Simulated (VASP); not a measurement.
Calculation: PBEsol GGA, VASP's PBE PAW potentials (set 64) (plane waves; VASP).

Input for VASP

### POSCAR
```
Ge
5.4954820
  1.0000000867   0.0000000000   0.0000000000
  0.0000000000   0.7190470421   0.0000000000
  0.0000000000   0.0000000000   0.7422258827
Ge
4
Direct
  0.0027469325   0.0000000000   0.0000000000
  0.2472530675   0.0000000000   0.5000000000
  0.5027469325   0.5000000000   0.5000000000
  0.7472530675   0.5000000000   0.0000000000
```

### KPOINTS_OPT
```
k-points along high-symmetry lines
15
Line-mode
Reciprocal
  0.000000   0.000000   0.000000 ! GAMMA
  0.500000   0.500000   0.000000 ! S

  0.000000   0.000000   0.000000 ! GAMMA
  0.000000   0.000000   0.500000 ! Z

  0.000000   0.000000   0.000000 ! GAMMA
  0.500000   0.000000   0.000000 ! X

  0.000000   0.000000   0.000000 ! GAMMA
  0.000000   0.500000   0.000000 ! Y

  0.000000   0.000000   0.000000 ! GAMMA
  0.500000   0.000000   0.500000 ! U

  0.000000   0.000000   0.000000 ! GAMMA
  0.000000   0.500000   0.500000 ! T

  0.500000   0.500000   0.000000 ! S
  0.500000   0.500000   0.500000 ! R

  0.000000   0.000000   0.500000 ! Z
  0.500000   0.500000   0.500000 ! R
```

INCAR:
```
SYSTEM = Ge
PREC = Accurate
ENCUT = 400
EDIFF = 1E-6
NELM = 100
ALGO = Normal
LREAL = .FALSE.
LASPH = .TRUE.
ISMEAR = 0
SIGMA = 0.05
GGA = PS
LMAXMIX = 4
LWAVE = .TRUE.
LCHARG = .FALSE.
LORBIT = 11
ISIF = 2
```

**KPOINTS**
```
Automatic mesh
0
Gamma
4 6 6
0 0 0
```

POTCAR, in this order: Ge_d (PBE.64 set). Program: vasp_std.

The run wrote:

OUTCAR:
```
 ion  position               nearest neighbor table
   1  0.003  0.000  0.000-   4 2.42   4 2.42   2 2.44   2 2.44
   2  0.247  0.000  0.500-   3 2.42   3 2.42   1 2.44   1 2.44
   3  0.503  0.500  0.500-   2 2.42   2 2.42   4 2.44   4 2.44
   4  0.747  0.500  0.000-   1 2.42   1 2.42   3 2.44   3 2.44
  LATTYP: Found a simple orthorhombic cell.
 ALAT       =     3.9515100772
 B/A-ratio  =     1.0322354995
 C/A-ratio  =     1.3907297132
 Subroutine PRICEL returns following result:
  LATTYP: Found a body centered orthorhombic cell.
 ALAT       =     3.9515100772
 B/A-ratio  =     1.0322354995
 C/A-ratio  =     1.3907297132
 Subroutine GETGRP returns: Found  8 space group operations
The static configuration has the point symmetry C_2v.
 The point group associated with its full space group is D_2h.
The dynamic configuration has the point symmetry C_2v.
 Subroutine INISYM returns: Found  8 space group operations
 Subroutine IBZKPT returns following result:
 Found     48 irreducible k-points:

 Following reciprocal coordinates:
            Coordinates               Weight
  0.000000  0.000000  0.000000      1.000000
  0.250000  0.000000  0.000000      2.000000
  0.500000  0.000000  0.000000      1.000000
  0.000000  0.166667  0.000000      2.000000
  0.250000  0.166667  0.000000      4.000000
  0.500000  0.166667  0.000000      2.000000
  0.000000  0.333333  0.000000      2.000000
  0.250000  0.333333  0.000000      4.000000
  0.500000  0.333333  0.000000      2.000000
  0.000000  0.500000  0.000000      1.000000
  0.250000  0.500000  0.000000      2.000000
  0.500000  0.500000  0.000000      1.000000
  0.000000  0.000000  0.166667      2.000000
  0.250000  0.000000  0.166667      4.000000
  0.500000  0.000000  0.166667      2.000000
  0.000000  0.166667  0.166667      4.000000
...
```

### OSZICAR
```
       N       E                     dE             d eps       ncg     rms          rms(c)
DAV:   1     0.444541068716E+03    0.44454E+03   -0.25268E+04  3569   0.412E+03
DAV:   2     0.546413048660E+02   -0.38990E+03   -0.38398E+03  3176   0.750E+02
DAV:   3    -0.165629862645E+02   -0.71204E+02   -0.70651E+02  3580   0.202E+02
DAV:   4    -0.199282146249E+02   -0.33652E+01   -0.33610E+01  3608   0.535E+01
DAV:   5    -0.199948364540E+02   -0.66622E-01   -0.66606E-01  3680   0.820E+00    0.477E+00
DAV:   6    -0.197806636333E+02    0.21417E+00   -0.10249E-01  3863   0.299E+00    0.273E+00
DAV:   7    -0.196718515227E+02    0.10881E+00   -0.16919E-01  3361   0.306E+00    0.209E-01
DAV:   8    -0.196741149858E+02   -0.22635E-02   -0.18354E-02  3728   0.151E+00    0.988E-02
DAV:   9    -0.196744844641E+02   -0.36948E-03   -0.56557E-04  3826   0.148E-01    0.372E-02
DAV:  10    -0.196745244816E+02   -0.40017E-04   -0.68876E-05  4069   0.951E-02    0.118E-02
DAV:  11    -0.196745300567E+02   -0.55751E-05   -0.10961E-05  3116   0.241E-02    0.239E-03
DAV:  12    -0.196745305985E+02   -0.54175E-06   -0.16212E-06  2801   0.100E-02
   1 F= -.19674531E+02 E0= -.19674424E+02  d E =-.213528E-03
       N       E                     dE             ncg
       N       E                     dE             ncg
       N       E                     dE             ncg
```

OUTCAR:
```
------------------------ aborting loop because EDIFF is reached ----------------------------------------
  FORCE on cell =-STRESS in cart. coord.  units (eV):
  Direction    XX          YY          ZZ          XY          YZ          ZX
  --------------------------------------------------------------------------------------
  Total        1.5929211      1.6278729     -0.1590101      0.0000000      0.0000000      0.0000000
  in kB       28.8133685     29.4455902     -2.8762358      0.0000000      0.0000000      0.0000000
  external PRESSURE =      18.4609076 kB  Pullay stress =       0.0000000 kB
  volume of cell :       88.57
      direct lattice vectors                 reciprocal lattice vectors
     5.495482476  0.000000000  0.000000000     0.181967644  0.000000000  0.000000000
     0.000000000  3.951510077  0.000000000     0.000000000  0.253067810  0.000000000
     0.000000000  0.000000000  4.078888978     0.000000000  0.000000000  0.245164800
 POSITION                                       TOTAL-FORCE (eV/Angst)
 -----------------------------------------------------------------------------------
      0.01510      0.00000      0.00000         0.000902     -0.000000      0.000000
      1.35877      0.00000      2.03944        -0.000902     -0.000000     -0.000000
      2.76284      1.97576      2.03944         0.000902      0.000000      0.000000
      4.10652      1.97576      0.00000        -0.000902      0.000000     -0.000000
 -----------------------------------------------------------------------------------
    total drift:                                0.000000      0.000000     -0.000000
  FREE ENERGIE OF THE ION-ELECTRON SYSTEM (eV)
  ---------------------------------------------------
  free  energy   TOTEN  =       -19.6745305985 eV

  energy  without entropy=      -19.6743170704  energy(sigma->0) =      -19.67442383

 total charge

# of ion       s       p       d       tot
------------------------------------------
    1        1.128   1.280  10.027  12.435
    2        1.128   1.280  10.027  12.435
    3        1.128   1.280  10.027  12.435
    4        1.128   1.280  10.027  12.435
--------------------------------------------------
tot          4.511   5.119  40.109  49.739
```
(Selected blocks of OUTCAR.)

The compound is Ge in the diamond structure. This cell models a strained (110) film as a bulk crystal without vacuum: it is compressed by unequal amounts along the in-plane axes a and b, and stretched along c, the film's normal.
